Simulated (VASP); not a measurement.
Here is the system:

```
CELL_PARAMETERS angstrom
      3.00917     0.00000     0.00000
      0.00000     6.37801     0.00000
      0.00000     0.00000    30.91164
ATOMIC_POSITIONS crystal
  H  0.00000 0.50000 0.25323
  H  0.00000 0.00000 0.35639
  H  0.50000 0.80400 0.29367
  H  0.50000 0.19600 0.29367
  H  0.00000 0.50000 0.33411
  H  0.00000 0.50000 0.45956
  H  0.50000 0.30400 0.39683
  H  0.50000 0.69600 0.39683
  H  0.00000 0.00000 0.43728
  H  0.00000 0.00000 0.56272
  H  0.50000 0.80400 0.50000
  H  0.50000 0.19600 0.50000
  H  0.00000 0.50000 0.54044
  H  0.00000 0.50000 0.66589
  H  0.50000 0.30400 0.60316
  H  0.50000 0.69600 0.60316
  H  0.00000 0.00000 0.64361
  H  0.50000 0.80400 0.70633
  H  0.50000 0.19600 0.70633
  H  0.00000 0.50000 0.74677
  Mg 0.00000 0.00000 0.29367
  Mg 0.50000 0.50000 0.29367
  Mg 0.00000 0.50000 0.39683
  Mg 0.50000 0.00000 0.39683
  Mg 0.00000 0.00000 0.50000
  Mg 0.50000 0.50000 0.50000
  Mg 0.00000 0.50000 0.60316
  Mg 0.50000 0.00000 0.60316
  Mg 0.00000 0.00000 0.70633
  Mg 0.50000 0.50000 0.70633
```

All values below come from PBE GGA, VASP's PBE PAW potentials (set 64) (plane waves; VASP). Settings: PREC = Normal, LREAL = Auto, EDIFF = 1E-5, 400 eV cut-off, 7×3×1 Γ-centred mesh, Gaussian smearing of 0.050 eV, potentials H Mg.

Problem. The ions are relaxed. Which structure does the run end with?

Solution. 
```
CELL_PARAMETERS angstrom
      3.00917     0.00000     0.00000
      0.00000     6.37801     0.00000
      0.00000     0.00000    30.91164
ATOMIC_POSITIONS crystal
  H  0.00000 0.50000 0.25181
  H  0.00000 0.00000 0.35898
  H  0.50000 0.81272 0.29055
  H  0.50000 0.18728 0.29055
  H  0.00000 0.50000 0.33318
  H  0.00000 0.50000 0.45932
  H  0.50000 0.30200 0.39779
  H  0.50000 0.69800 0.39779
  H  0.00000 0.00000 0.43838
  H  0.00000 0.00000 0.56162
  H  0.50000 0.80507 0.50000
  H  0.50000 0.19493 0.50000
  H  0.00000 0.50000 0.54068
  H  0.00000 0.50000 0.66682
  H  0.50000 0.30200 0.60221
  H  0.50000 0.69800 0.60221
  H  0.00000 0.00000 0.64102
  H  0.50000 0.81272 0.70945
  H  0.50000 0.18728 0.70945
  H  0.00000 0.50000 0.74819
  Mg 0.00000 0.00000 0.29888
  Mg 0.50000 0.50000 0.28751
  Mg 0.00000 0.50000 0.39546
  Mg 0.50000 0.00000 0.39977
  Mg 0.00000 0.00000 0.50000
  Mg 0.50000 0.50000 0.50000
  Mg 0.00000 0.50000 0.60454
  Mg 0.50000 0.00000 0.60023
  Mg 0.00000 0.00000 0.70112
  Mg 0.50000 0.50000 0.71249
```

Problem. How much energy does the relaxation gain?

Solution. The energy (σ→0) changes by -11.0 meV/atom, in 14 ionic steps.

| step | E(σ→0) (eV) | max force (eV/Å) | pressure (GPa) | volume (Å³) |
|---|---|---|---|---|
| 1 | -86.7114 | 0.764 | -0.55 | 593.27 |
| 2 | -86.8505 | 0.540 | -0.46 | 593.27 |
| 3 | -86.9539 | 0.296 | -0.26 | 593.27 |
| 4 | -86.9541 | 0.311 | -0.26 | 593.27 |
| 5 | -86.9811 | 0.229 | -0.25 | 593.27 |
| 6 | -87.0110 | 0.167 | -0.24 | 593.27 |
| 7 | -87.0116 | 0.160 | -0.24 | 593.27 |
| 8 | -87.0251 | 0.103 | -0.26 | 593.27 |
| 9 | -87.0320 | 0.105 | -0.29 | 593.27 |
| 10 | -87.0377 | 0.059 | -0.32 | 593.27 |
| 11 | -87.0377 | 0.062 | -0.32 | 593.27 |
| 12 | -87.0403 | 0.049 | -0.34 | 593.27 |
| 13 | -87.0408 | 0.079 | -0.35 | 593.27 |
| 14 | -87.0429 | 0.027 | -0.38 | 593.27 |

The cell is a thin slab with vacuum, built from MgH2 (rutile): (110) face.
